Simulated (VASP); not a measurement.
Calculation: optB86b-vdW, VASP's PBE PAW potentials (set 64) (plane waves; VASP).

The input files of a VASP run:

POSCAR:
```
Sn
1
    0.0000000000     3.2276340510     3.2276340510
    3.2276340510     0.0000000000     3.2276340510
    3.2276340510     3.2276340510     0.0000000000
Sn
2
Direct
  0.0000000000   0.0000000000   0.0000000000
  0.2500000000   0.2500000000   0.2500000000
```

File KPOINTS:
```
kpoints
0
Gamma
  10 10 10
```

### INCAR
```
SYSTEM = Sn
PREC = Accurate; ENCUT = 520; LREAL = .FALSE.
LASPH = .TRUE.
EDIFF = 1E-7; NELM = 100; ALGO = Normal
LMAXMIX = 4
ISMEAR = 1; SIGMA = 0.1
GGA = MK; LUSE_VDW = .TRUE.; AGGAC = 0.0
PARAM1 = 0.1234; PARAM2 = 1.0
ISIF = 2
LWAVE = .FALSE.; LCHARG = .FALSE.
```

POTCAR, in this order: Sn_d (PBE.64 set). Program: vasp_std.

The run wrote:

OSZICAR:
```
       N       E                     dE             d eps       ncg     rms          rms(c)
DAV:   1     0.212159652127E+03    0.21216E+03   -0.15136E+04  1694   0.225E+03
DAV:   2     0.184801414118E+02   -0.19368E+03   -0.19139E+03  1692   0.442E+02
DAV:   3    -0.756086018058E+00   -0.19236E+02   -0.19107E+02  1912   0.146E+02
DAV:   4    -0.136817278363E+01   -0.61209E+00   -0.61118E+00  1918   0.286E+01
DAV:   5    -0.139275153960E+01   -0.24579E-01   -0.24578E-01  2306   0.525E+00    0.320E+00
DAV:   6    -0.133750194686E+01    0.55250E-01   -0.35470E-02  1966   0.252E+00    0.186E+00
DAV:   7    -0.130961256610E+01    0.27889E-01   -0.62817E-02  1770   0.266E+00    0.173E-01
DAV:   8    -0.131109215797E+01   -0.14796E-02   -0.53567E-03  1802   0.928E-01    0.631E-02
DAV:   9    -0.131143085511E+01   -0.33870E-03   -0.45544E-04  2096   0.153E-01    0.197E-02
DAV:  10    -0.131143165818E+01   -0.80307E-06   -0.29420E-05  2006   0.597E-02    0.514E-03
DAV:  11    -0.131143486250E+01   -0.32043E-05   -0.67665E-06  1714   0.167E-02    0.222E-03
DAV:  12    -0.131143511515E+01   -0.25266E-06   -0.19213E-07  1512   0.344E-03    0.779E-04
DAV:  13    -0.131143508971E+01    0.25440E-07   -0.43249E-08  1274   0.226E-03
   1 F= -.13114351E+01 E0= -.13114647E+01  d E =0.887866E-04
```

**OUTCAR**
```
------------------------ aborting loop because EDIFF is reached ----------------------------------------
  FORCE on cell =-STRESS in cart. coord.  units (eV):
  Direction    XX          YY          ZZ          XY          YZ          ZX
  --------------------------------------------------------------------------------------
  Total        1.1476153      1.1476153      1.1476153     -0.0000000     -0.0000000     -0.0000000
  in kB       27.3416075     27.3416075     27.3416075     -0.0000000     -0.0000000     -0.0000000
  external PRESSURE =      27.3416075 kB  Pullay stress =       0.0000000 kB
  volume of cell :       67.25
      direct lattice vectors                 reciprocal lattice vectors
     0.000000000  3.227634051  3.227634051    -0.154912234  0.154912234  0.154912234
     3.227634051  0.000000000  3.227634051     0.154912234 -0.154912234  0.154912234
     3.227634051  3.227634051  0.000000000     0.154912234  0.154912234 -0.154912234
 POSITION                                       TOTAL-FORCE (eV/Angst)
 -----------------------------------------------------------------------------------
      0.00000      0.00000      0.00000         0.000000     -0.000000      0.000000
      1.61382      1.61382      1.61382        -0.000000      0.000000     -0.000000
 -----------------------------------------------------------------------------------
    total drift:                                0.000000      0.000000      0.000000
  FREE ENERGIE OF THE ION-ELECTRON SYSTEM (eV)
  ---------------------------------------------------
  free  energy   TOTEN  =        -1.3114350897 eV

  energy  without entropy=       -1.3115238763  energy(sigma->0) =       -1.31146469
```
(Selected blocks of OUTCAR.)

The compound is Sn in the diamond structure, grey tin, stable below 13 °C. This cell is one point of a volume scan, at 0.94 of the reference volume.
